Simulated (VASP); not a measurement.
Level of theory: LDA (Ceperley-Alder, Perdew-Zunger), VASP's LDA PAW potentials (set 64) (plane waves; VASP 6.6.1).

Input for VASP

INCAR:
```
ALGO  =  Normal
EDIFF  =  1E-6
EDIFFG  =  -0.01
ENCUT  =  500
IBRION  =  2
ISIF  =  3
ISMEAR  =  1
LASPH  =  .TRUE.
LATTICE_CONSTRAINTS  =  .FALSE. .FALSE. .TRUE.
LCHARG  =  .FALSE.
LMAXMIX  =  6
LREAL  =  .FALSE.
LWAVE  =  .FALSE.
NELM  =  100
NSW  =  30
PREC  =  Accurate
SIGMA  =  0.1
SYSTEM  =  HgTe
```

POSCAR:
```
HgTe
1
    4.5649998458     0.0000000000     0.0000000000
    0.0000000000     4.5649998458     0.0000000000
    0.0000000000     0.0000000000     6.4314736798
Hg Te
2 2
Direct
  0.0000000000   0.0000000000   0.0000000000
  0.5000000000   0.5000000000   0.5000000000
  0.5000000000   0.0000000000   0.2500000000
  0.0000000000   0.5000000000   0.7500000000
```

KPOINTS:
```
Automatic mesh
0
Gamma
7 7 5
0 0 0
```

POTCAR, in this order: Hg Te (LDA.64 set). Program: vasp_std.

Output

**OSZICAR**
```
       N       E                     dE             d eps       ncg     rms          rms(c)
DAV:   1     0.236497353788E+03    0.23650E+03   -0.15698E+04  1320   0.138E+03
DAV:   2     0.213112987159E+01   -0.23437E+03   -0.22871E+03  1476   0.317E+02
DAV:   3    -0.103613940085E+02   -0.12493E+02   -0.12439E+02  1566   0.733E+01
DAV:   4    -0.105326301250E+02   -0.17124E+00   -0.17115E+00  1668   0.791E+00
DAV:   5    -0.105342635904E+02   -0.16335E-02   -0.16334E-02  1566   0.810E-01    0.114E+01
DAV:   6    -0.101021078407E+02    0.43216E+00   -0.11620E+00  1440   0.127E+01    0.862E+00
DAV:   7    -0.100823954629E+02    0.19712E-01   -0.38909E-01  1374   0.381E+00    0.274E+00
DAV:   8    -0.100743496255E+02    0.80458E-02   -0.54252E-02  1386   0.252E+00    0.930E-01
DAV:   9    -0.100742535178E+02    0.96108E-04   -0.44758E-03  1500   0.688E-01    0.293E-01
DAV:  10    -0.100741051029E+02    0.14841E-03   -0.56430E-04  1474   0.234E-01    0.522E-02
DAV:  11    -0.100741068598E+02   -0.17569E-05   -0.22903E-04  1386   0.133E-01    0.519E-02
DAV:  12    -0.100741040651E+02    0.27947E-05   -0.13397E-05  1488   0.335E-02    0.439E-02
DAV:  13    -0.100741014055E+02    0.26596E-05   -0.98665E-06  1410   0.222E-02    0.187E-02
DAV:  14    -0.100741013594E+02    0.46090E-07   -0.19127E-06   690   0.122E-02
   1 F= -.10074101E+02 E0= -.10074054E+02  d E =-.100741E+02
```

OUTCAR:
```
------------------------ aborting loop because EDIFF is reached ----------------------------------------
  FORCE on cell =-STRESS in cart. coord.  units (eV):
  Direction    XX          YY          ZZ          XY          YZ          ZX
  --------------------------------------------------------------------------------------
  Total       -0.0142778     -0.0142778      0.0015077      0.0000000      0.0000000      0.0000000
  in kB       -0.1706792     -0.1706792      0.0180237      0.0000000      0.0000000      0.0000000
  external PRESSURE =      -0.1077782 kB  Pullay stress =       0.0000000 kB
  volume of cell :      134.03
      direct lattice vectors                 reciprocal lattice vectors
     4.564999846  0.000000000  0.000000000     0.219058058  0.000000000  0.000000000
     0.000000000  4.564999846  0.000000000     0.000000000  0.219058058  0.000000000
     0.000000000  0.000000000  6.431473680     0.000000000  0.000000000  0.155485360
 POSITION                                       TOTAL-FORCE (eV/Angst)
 -----------------------------------------------------------------------------------
      0.00000      0.00000      0.00000        -0.000000      0.000000      0.000000
      2.28250      2.28250      3.21574         0.000000     -0.000000     -0.000000
      2.28250      0.00000      1.60787         0.000000     -0.000000      0.000000
      0.00000      2.28250      4.82361         0.000000     -0.000000      0.000000
 -----------------------------------------------------------------------------------
    total drift:                                0.000000      0.000000      0.000000
  FREE ENERGIE OF THE ION-ELECTRON SYSTEM (eV)
  ---------------------------------------------------
  free  energy   TOTEN  =       -10.0741013594 eV

  energy  without entropy=      -10.0739588848  energy(sigma->0) =      -10.07405387

 reached required accuracy - stopping structural energy minimisation
```
(Selected blocks of OUTCAR.)

The compound is HgTe in the zinc blende structure, in a tetragonal cell. This is a bulk cell without vacuum that stands for a film held at an in-plane strain of +0 % and +0 %, with only c free to relax. Unstrained zinc blende is cubic, with c/a = √2 in this cell. The slightly smaller c/a here (1.409) is a numerical artefact of the 7 × 7 × 5 k-mesh, which doesn't keep the cubic symmetry, and no real distortion.
